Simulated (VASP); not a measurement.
C (relaxed from the A7 structure, space group R-3m): computed properties

Method: r2SCAN meta-GGA, VASP's PBE PAW potentials (set 64) (plane waves; VASP).

```
Property                                                                                           Result
---------------------------------------------  ----------------------------------------------------------
space group                                                                                    R-3m (166)
cell                                           a = b = 2.458 Å, c = 10.474 Å, α = β = 90.00°, γ = 120.00°
volume per atom                                                                              9.13 Å³/atom
density                                                                                        2.18 g/cm³
```

```
C
1.0
    1.22899     0.70956     3.49132
   -1.22899     0.70956     3.49132
    0.00000    -1.41912     3.49132
C
2
Cartesian
  0.00000   0.00000   1.74572
  0.00000   0.00000   8.72824
```

The structure was generated: C was put into the A7 type (R-3m), which need not be its known phase. It was relaxed first, which changed the volume by +119 %. The buckled layers went flat, which gives rhombohedral (ABC-stacked) graphite, a semimetal. No dispersion correction was used, though dispersion holds the layers together, so the layer spacing, volume and density are less certain than the in-plane lattice constant. Symmetry was kept, so distortions that lower it aren't found.
